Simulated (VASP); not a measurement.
# RbSrCl3 (P6_3/mmc) in VASP: relaxation of cell and atoms with PBE

Aim: the relaxation of cell and atoms of RbSrCl3 with PBE.

Program: VASP 6.6.1. These are calculated values, not measurements. Logs are shortened: lines on timing, memory, paths and dates and some standing lists are left out, and cuts for length are marked.

## 1. The cell of the first run

Symmetry: P6_3/mmc, No. 194, hexagonal system. The conventional cell has a = 7.576 Å, b = 7.576 Å, c = 7.486 Å, α = 90.00°, β = 90.00°, γ = 120.00°. Within 5.0 Å of Rb (site symmetry -6m2) lie 12 Cl at 3.79 to 4.33 Å and 6 Sr at 4.76 Å. Sr (site symmetry -3m) has 6 Cl at 2.88 Å and 2 Sr at 3.74 Å within 3.8 Å. Within 3.8 Å of Cl (site symmetry mm2) lie 2 Sr at 2.88 Å and 4 Cl at 3.78 to 3.79 Å and 2 Rb at 3.79 Å.

## 2. Relaxation of cell and atoms, PBE

The input, INCAR:

```
PREC = Accurate ; ENCUT = 500
EDIFF = 1E-7 ; ISMEAR = 0
SIGMA = 0.01 ; LREAL = F
LASPH = T ; NELM = 120
ALGO = Normal ; ISIF = 3
LWAVE = F ; LCHARG = F
GGA = PE ; IBRION = 2
NSW = 80 ; EDIFFG = -0.001
GGA_COMPAT = F ; NELMIN = 4
```

The input, KPOINTS:

```
Automatic mesh
0
Gamma
  6 6 4
```

The input, POSCAR:

```
RbSrCl3
1.0
    7.5762963840      0.0000000000      0.0000000000
   -3.7881481920      6.5612651352      0.0000000000
    0.0000000000      0.0000000000      7.4863744633
Rb Sr Cl
2 2 6
Direct
    0.3333333333      0.6666666667      0.7500000000
    0.6666666667      0.3333333333      0.2500000000
    0.0000000000      0.0000000000      0.0000000000
    0.0000000000      0.0000000000      0.5000000000
    0.8331670704      0.6663341409      0.7500000000
    0.3336658591      0.1668329296      0.7500000000
    0.8331670704      0.1668329296      0.7500000000
    0.1668329296      0.3336658591      0.2500000000
    0.6663341409      0.8331670704      0.2500000000
    0.1668329296      0.8331670704      0.2500000000
```

Potentials or basis: VASP PAW PBE potentials, release 64 (Rb_sv, Sr_sv, Cl).

Started as:

```console
cat potpaw_PBE.64/Rb_sv/POTCAR potpaw_PBE.64/Sr_sv/POTCAR potpaw_PBE.64/Cl/POTCAR > POTCAR
mpirun -np 1 vasp_std > vasp.out
```

OUTCAR:

```text
PREC = Accurate
   ENCUT = 500
   EDIFF = 1E-7
   ISMEAR = 0
   LREAL = F
   LASPH = T
   NELM = 120
   ISIF = 3
   GGA = PE
   IBRION = 2
   NSW = 80
   EDIFFG = -0.001
   NELMIN = 4

 ion  position               nearest neighbor table
   1  0.333  0.667  0.750-   5 3.79   5 3.79   6 3.79   7 3.79   7 3.79   6 3.79   3 4.76   4 4.76
                             3 4.76   4 4.76   3 4.76   4 4.76   2 5.76   2 5.76   2 5.76   2 5.76
   2  0.667  0.333  0.250-   8 3.79   8 3.79   9 3.79  10 3.79  10 3.79   9 3.79   3 4.76   4 4.76
                             3 4.76   4 4.76   3 4.76   4 4.76   1 5.76   1 5.76   1 5.76   1 5.76
   3  0.000  0.000  0.000-   6 2.88   9 2.88   8 2.88   5 2.88   7 2.88  10 2.88   4 3.74   4 3.74
                             1 4.76   2 4.76   2 4.76   1 4.76   2 4.76   1 4.76
   4  0.000  0.000  0.500-   6 2.88   9 2.88   8 2.88   5 2.88   7 2.88  10 2.88   3 3.74   3 3.74
                             1 4.76   2 4.76   2 4.76   1 4.76   2 4.76   1 4.76
   5  0.833  0.666  0.750-   3 2.88   4 2.88   1 3.79   1 3.79
   6  0.334  0.167  0.750-   3 2.88   4 2.88   1 3.79   1 3.79
   7  0.833  0.167  0.750-   3 2.88   4 2.88   1 3.79   1 3.79
   8  0.167  0.334  0.250-   3 2.88   4 2.88   2 3.79   2 3.79
   9  0.666  0.833  0.250-   3 2.88   4 2.88   2 3.79   2 3.79
  10  0.167  0.833  0.250-   3 2.88   4 2.88   2 3.79   2 3.79

  LATTYP: Found a hexagonal cell.
 ALAT       =     7.5762963840
 C/A-ratio  =     0.9881311506

  Lattice vectors:

 A1 = (   7.5762963840,   0.0000000000,   0.0000000000)
 A2 = (  -3.7881481920,   6.5612651352,   0.0000000000)
 A3 = (   0.0000000000,   0.0000000000,   7.4863744633)

Analysis of symmetry for initial positions (statically):
=====================================================================
 Subroutine PRICEL returns:
 Original cell was already a primitive cell.

 Routine SETGRP: Setting up the symmetry group for a
 hexagonal supercell.

 Subroutine GETGRP returns: Found 24 space group operations
 (whereof 12 operations were pure point group operations)
 out of a pool of 24 trial point group operations.

The static configuration has the point symmetry D_3d.
 The point group associated with its full space group is D_6h.

Analysis of symmetry for dynamics (positions and initial velocities):
=====================================================================
 Subroutine PRICEL returns:
 Original cell was already a primitive cell.

 Routine SETGRP: Setting up the symmetry group for a
 hexagonal supercell.

 Subroutine GETGRP returns: Found 24 space group operations
 (whereof 12 operations were pure point group operations)
 out of a pool of 24 trial point group operations.

The dynamic configuration has the point symmetry D_3d.
 The point group associated with its full space group is D_6h.

 Subroutine INISYM returns: Found 24 space group operations
 (whereof 12 operations are pure point group operations),
 and found     1 'primitive' translations

----------------------------------------------------------------------------------------

                                     Primitive cell

  volume of cell :     372.1483

  direct lattice vectors                    reciprocal lattice vectors
     7.576296384  0.000000000  0.000000000     0.131990612  0.076204816  0.000000000
    -3.788148192  6.561265135  0.000000000     0.000000000  0.152409631  0.000000000
     0.000000000  0.000000000  7.486374463     0.000000000  0.000000000  0.133576006

  length of vectors
     7.576296384  7.576296384  7.486374463     0.152409631  0.152409631  0.133576006

  position of ions in fractional coordinates (direct lattice)
     0.333333333  0.666666667  0.750000000
     0.666666667  0.333333333  0.250000000
     0.000000000  0.000000000  0.000000000
     0.000000000  0.000000000  0.500000000
     0.833167070  0.666334141  0.750000000
     0.333665859  0.166832930  0.750000000
     0.833167070  0.166832930  0.750000000
     0.166832930  0.333665859  0.250000000
     0.666334141  0.833167070  0.250000000
     0.166832930  0.833167070  0.250000000

  ion indices of the primitive-cell ions
   primitive index   ion index
                 1           1
                 2           2
                 3           3
                 4           4
                 5           5
                 6           6
                 7           7
                 8           8
                 9           9
                10          10

----------------------------------------------------------------------------------------

 KPOINTS: Automatic mesh

Automatic generation of k-mesh.
 Grid dimensions read from file:
 generate k-points for:    6    6    4

 Generating k-lattice:

  Cartesian coordinates                     Fractional coordinates (reciprocal lattice)
     0.021998435  0.012700803  0.000000000     0.166666667  0.000000000  0.000000000
     0.000000000  0.025401605  0.000000000     0.000000000  0.166666667  0.000000000
     0.000000000  0.000000000  0.033394001     0.000000000  0.000000000  0.250000000

  Length of vectors
     0.025401605  0.025401605  0.033394001

  Shift w.r.t. Gamma in fractional coordinates (k-lattice)
     0.000000000  0.000000000  0.000000000

 Subroutine IBZKPT returns following result:
 ===========================================

 Found     21 irreducible k-points:

 Following reciprocal coordinates:
            Coordinates               Weight
  0.000000  0.000000  0.000000      1.000000
  0.166667 -0.000000  0.000000      6.000000
  0.333333  0.000000  0.000000      6.000000
  0.500000 -0.000000  0.000000      3.000000
  0.166667  0.166667  0.000000      6.000000
  0.333333  0.166667  0.000000     12.000000
[... 13 lines left out ...]
  0.333333  0.166667  0.500000     12.000000
  0.333333  0.333333  0.500000      2.000000
   k-points           NKPTS =     21   k-points in BZ     NKDIM =     21   number of bands    NBANDS=     48
   number of dos      NEDOS =    301   number of ions     NIONS =     10
   total plane-waves  NPLWV = 175616
   dimension x,y,z NGX =    56 NGY =   56 NGZ =   56
   dimension x,y,z NGXF=   112 NGYF=  112 NGZF=  112
   ions per type =               2   2   6
   NGX,Y,Z   is equivalent  to a cutoff of  12.29, 12.29, 12.44 a.u.
   NGXF,Y,Z  is equivalent  to a cutoff of  24.58, 24.58, 24.87 a.u.
 SYSTEM =  unknown system
   PREC   = accura    normal or accurate (medium, high low for compatibility)
   ISTART =      0    job   : 0-new  1-cont  2-samecut
   ICHARG =      2    charge: 1-file 2-atom 10-const
   ISPIN  =      1    spin polarized calculation?
   LNONCOLLINEAR =      F non collinear calculations
   LSORBIT =      F    spin-orbit coupling
   LASPH  =      T    aspherical Exc in radial PAW
   ENCUT  =  500.0 eV  36.75 Ry    6.06 a.u.  13.81 13.81 13.65*2*pi/ulx,y,z
   NELM   =    120;   NELMIN=  4; NELMDL= -5     # of ELM steps
   EDIFF  = 0.1E-06   stopping-criterion for ELM
   LREAL  =      F    real-space projection
   EDIFFG = -.1E-02   stopping-criterion for IOM
   NSW    =     80    number of steps for IOM
   IBRION =      2    ionic relax: 0-MD 1-quasi-New 2-CG
   NFREE  =      1    steps in history (QN), initial steepest desc. (CG)
   ISIF   =      3    stress and relaxation
   ISYM   =      2    0-nonsym 1-usesym 2-fastsym
   POTIM  = 0.5000    time-step for ionic-motion
   TEBEG  =    0.0;   TEEND  =   0.0 temperature during run
   PSTRESS=    0.0 pullay stress
   NELECT =      80.0000    total number of electrons
   NUPDOWN=      -1.0000    fix difference up-down
   EMIN   =  10.00;   EMAX   =-10.00  energy-range for DOS
   EFERMI =   0.00;   METHOD = LEGACY
   ISMEAR =     0;   SIGMA  =   0.01  broadening in eV -4-tet -1-fermi 0-gaus
   EFERMI_NEDOS =   21; number of points for ismear=-14 and -15
   IALGO  =     38    algorithm
   IMIX   =      4    mixing-type and parameters
     AMIX     =   0.40;   BMIX     =  1.00
     AMIX_MAG =   1.60;   BMIX_MAG =  1.00
  volume/ion in A,a.u.               =      37.21       251.14
  Fermi-wavevector in a.u.,A,eV,Ry     =   0.980692  1.853240 13.085506  0.961758
  Thomas-Fermi vector in A             =   2.111642
   LORBIT       =      0    0 simple, 1 ext, 2 COOP (PROOUT), +10 PAW based schemes
   GGA     = PE    functional components
   LHFCALC =     F    Hartree Fock is set to
   AEXX    =    0.0000 exact exchange contribution
   IVDW    =     0    specifies the selected vdW correction
   LEPSILON=     F    determine dielectric tensor
   LRPA    =     F    only Hartree local field effects (RPA)
 conjugate gradient relaxation of ions
 non-spin polarized calculation
 Gauss-broadening in eV      SIGMA  =   0.01
  energy-cutoff  :      500.00
  volume of cell :      372.15
 maximum number of plane-waves:      9478
 NGX is ok and might be reduce to    56
   NGX = 27   NGY = 27   NGZ = 27

--------------------------------------- Ionic step        1  -------------------------------------------

 number of electron      80.0000001 magnetization

 Free energy of the ion-electron system (eV)
  ---------------------------------------------------
  ext. energy  EPLUGINS =         0.00000000
  ---------------------------------------------------
  free energy    TOTEN  =       -38.01202667 eV

  energy without entropy =      -38.01202667  energy(sigma->0) =      -38.01202667

------------------------ aborting loop because EDIFF is reached ----------------------------------------

  FORCE on cell =-STRESS in cart. coord.  units (eV):
  Direction    XX          YY          ZZ          XY          YZ          ZX
  --------------------------------------------------------------------------------------
  -------------------------------------------------------------------------------------
  Total        0.0534660      0.0534660      0.1136405      0.0000000      0.0000000      0.0000000
  in kB        0.2301825      0.2301825      0.4892466      0.0000000      0.0000000      0.0000000
  external PRESSURE =       0.3165372 kB  Pullay stress =       0.0000000 kB

 VOLUME and BASIS-vectors are now :
 -----------------------------------------------------------------------------
  energy-cutoff  :      500.00
  volume of cell :      372.15
      direct lattice vectors                 reciprocal lattice vectors
     7.576296384  0.000000000  0.000000000     0.131990612  0.076204816  0.000000000
    -3.788148192  6.561265135  0.000000000     0.000000000  0.152409631  0.000000000
     0.000000000  0.000000000  7.486374463     0.000000000  0.000000000  0.133576006
[... 266 lines left out ...]
 -----------------------------------------------------------------------------------
     -0.00000      4.37010      5.61815        -0.000000      0.000000      0.000000
      3.78462      2.18505      1.87272        -0.000000      0.000000      0.000000
     -0.00000      0.00000      0.00000        -0.000000      0.000000      0.000000
      0.00000     -0.00000      3.74544        -0.000000      0.000000      0.000000
      3.78462      4.36371      5.61815        -0.000000     -0.000792     -0.000000
      1.89784      1.09572      5.61815         0.000686      0.000396     -0.000000
      5.67140      1.09572      5.61815        -0.000686      0.000396      0.000000
      0.00000      2.19143      1.87272        -0.000000      0.000792      0.000000
      1.88678      5.45943      1.87272        -0.000686     -0.000396      0.000000
     -1.88678      5.45943      1.87272         0.000686     -0.000396     -0.000000
 -----------------------------------------------------------------------------------
    total drift:                                0.000000     -0.000000      0.000000

  FREE ENERGIE OF THE ION-ELECTRON SYSTEM (eV)
  ---------------------------------------------------
  free  energy   TOTEN  =       -38.0122612202 eV

  energy  without entropy=      -38.0122612202  energy(sigma->0) =      -38.01226122

--------------------------------------- Ionic step        8  -------------------------------------------

 number of electron      80.0000001 magnetization

 Free energy of the ion-electron system (eV)
  ---------------------------------------------------
  ext. energy  EPLUGINS =         0.00000000
  ---------------------------------------------------
  free energy    TOTEN  =       -38.01226277 eV

  energy without entropy =      -38.01226277  energy(sigma->0) =      -38.01226277

 E-fermi :  -1.5233     XC(G=0):  -7.1277

 val. band max:       -1.6019305928   @ k =   0.0000   0.0000   0.0000
 cond. band min:       2.7783202676   @ k =   0.0000   0.0000   0.0000
 fundamental gap:      4.3802508605
 Fermi energy:        -1.5232920813

 k-point     1 :       0.0000    0.0000    0.0000
  band No.  band energies     occupation
      1     -34.0762      2.00000
      2     -34.0464      2.00000
      3     -26.6600      2.00000
      4     -26.6595      2.00000
      5     -16.6338      2.00000
      6     -16.3616      2.00000
[... 1082 lines left out ...]
 POSITION                                       TOTAL-FORCE (eV/Angst)
 -----------------------------------------------------------------------------------
     -0.00000      4.37031      5.61748         0.000000     -0.000000      0.000000
      3.78480      2.18515      1.87249         0.000000     -0.000000      0.000000
     -0.00000      0.00000      0.00000         0.000000     -0.000000      0.000000
      0.00000     -0.00000      3.74498         0.000000     -0.000000      0.000000
      3.78480      4.36379      5.61748         0.000000     -0.000108      0.000000
      1.89804      1.09584      5.61748         0.000093      0.000054     -0.000000
      5.67156      1.09584      5.61748        -0.000093      0.000054      0.000000
      0.00000      2.19167      1.87249         0.000000      0.000108     -0.000000
      1.88676      5.45963      1.87249        -0.000093     -0.000054      0.000000
     -1.88676      5.45963      1.87249         0.000093     -0.000054     -0.000000
 -----------------------------------------------------------------------------------
    total drift:                                0.000000     -0.000000      0.000000

  FREE ENERGIE OF THE ION-ELECTRON SYSTEM (eV)
  ---------------------------------------------------
  free  energy   TOTEN  =       -38.0122627720 eV

  energy  without entropy=      -38.0122627720  energy(sigma->0) =      -38.01226277

 reached required accuracy - stopping structural energy minimisation
```

Wall time 48 min (1 thread of Intel Xeon 8259CL, shared host); peak memory 0.65 GiB.

What came out:

| Property | Result |
| --- | --- |
| Free energy | -38.0123 eV |
| Relaxed volume | 37.17 Å³/atom |
| Relaxed cell | a = 7.570 Å, b = 7.570 Å, c = 7.490 Å, α = 90.00°, β = 90.00°, γ = 120.00° |
| Space group after relaxing (to 0.1 Å) | P6_3/mmc (No. 194) |
| Energy gained by relaxing | 0.0 meV/atom |
| Ionic steps | 8 |
| Pressure after relaxing | 0.0 GPa |
| Band gap on the k mesh | 4.38 eV |

Step by step:
| step | energy change (eV) | largest force (eV/Å) | pressure (GPa) | volume (Å³) |
| --- | --- | --- | --- | --- |
| 1 | 0.0000 | 0.0201 | 0.03 | 372.15 |
| 2 | -0.0001 | 0.0090 | 0.00 | 372.54 |
| 3 | -0.0001 | 0.0054 | -0.01 | 372.67 |
| 4 | -0.0002 | 0.0049 | -0.01 | 372.54 |
| 5 | -0.0002 | 0.0028 | -0.01 | 372.12 |
| 6 | -0.0002 | 0.0011 | 0.01 | 371.29 |
| 7 | -0.0002 | 0.0008 | 0.00 | 371.68 |
| 8 | -0.0002 | 0.0001 | 0.00 | 371.67 |

Final structure:
```
Rb Sr Cl
1.0
     7.56960    0.00000    0.00000
    -3.78480    6.55546    0.00000
     0.00000    0.00000    7.48997
Rb Sr Cl
2 2 6
Cartesian
  0.0000 4.3703 5.6175
  3.7848 2.1852 1.8725
  0.0000 0.0000 0.0000
  0.0000 0.0000 3.7450
  3.7848 4.3638 5.6175
  1.8980 1.0958 5.6175
  5.6716 1.0958 5.6175
  0.0000 2.1917 1.8725
  1.8868 5.4596 1.8725
  -1.8868 5.4596 1.8725
```

A k mesh can miss the band edges.
